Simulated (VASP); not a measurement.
Here is the system:

```yaml
crystal:
  lattice:
    - [0.00000, 3.10525, 3.10525]
    - [3.10525, 0.00000, 3.10525]
    - [3.10525, 3.10525, 0.00000]
  atoms:
    - { symbol: Hg, position: [0.00000, 0.00000, 0.00000] }
    - { symbol: Se, position: [0.25000, 0.25000, 0.25000] }
```

Computed with optB86b-vdW, VASP's PBE PAW potentials (set 64) (plane waves; VASP). Run with 520 eV cut-off, Gaussian smearing of 0.050 eV, potentials Hg Se.

Unless said otherwise, spin-orbit coupling is left out, though it shifts the bands of the heavy elements here.

What does the run give for the band gap (along the path) with the smallest direct gap where there is one?

```yaml
band gap (along the path): none (metal, semimetal or under 0.01 eV)
```

Total energies compare only between runs with the same potentials, cut-off and functional.

The compound is HgSe in the zinc blende structure. It was relaxed first, which changed the volume by +7 %.
